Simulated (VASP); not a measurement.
# LiIn4: single point with PBE

The system is LiIn4.

```xyz
10
Lattice="3.4087 0.0145 0.2562 -1.6923 2.9529 -0.2594 1.9220 -1.1200 24.9998" Properties=species:S:1:pos:R:3 pbc="T T T"
Li    0.4759   -0.2856    6.2495
Li    1.4466   -0.8354   18.7506
In    0.1616    1.8694   11.0112
In    1.1403    1.3061   23.5109
In    2.5010    0.5401    1.4851
In    3.4741   -0.0190   13.9862
In    0.6405    1.5987    3.9342
In    1.6110    1.0451   16.4346
In    2.0256    0.8025    8.5622
In    2.9994    0.2480   21.0616
```

```
Program                : VASP 6.6.1
Task                   : single point
Functional             : PBE
Potentials or basis    : VASP PAW PBE potentials, release 64 (Li_sv, In_d)
Cutoff                 : 520 eV
k mesh                 : 6 × 6 × 1
Occupations            : gaussian, width 0.2 eV
Spin                   : no spin polarisation
Dipole correction      : no
Further INCAR settings : ALGO = Fast; EDIFF = 1e-06; NBANDS = 66
```

```yaml
Largest_force: 0.008 eV/Å
Band_gap_on_the_k_mesh: zero (bands 55 and 56 overlap by 3.55 eV)
```

Forces on the atoms (eV/Å):
```
Li  -0.001  0.002  0.001
Li   0.000 -0.001 -0.002
In   0.006 -0.001 -0.005
In   0.000  0.001  0.001
In  -0.001 -0.001 -0.001
In  -0.006  0.000  0.004
In  -0.002  0.002  0.001
In  -0.002  0.003  0.002
In   0.002 -0.003  0.000
In   0.002 -0.003  0.001
```

Levels at points of the mesh, in eV from the Fermi level:
```
           k point  band 53  band 54  band 55  band 56  band 57  band 58
(0.00, 0.00, 0.00)    -1.05     0.52     1.81     3.96     4.98     7.60
(0.50, 0.00, 0.00)    -2.20    -2.19    -1.51    -0.81    -0.61    -0.54
(0.00, 0.50, 0.00)    -2.19    -2.17    -1.49    -0.81    -0.61    -0.52
(0.50, 0.50, 0.00)    -2.18    -2.08    -1.58    -0.73    -0.56    -0.46
```

Run time: 24 min on 1 thread of Intel(R) Xeon(R) 6975P-C (Granite Rapids), with other jobs on the host, peak memory 0.51 GiB.

Caveat: spin-orbit coupling is left out, which moves the levels of the heavy elements.
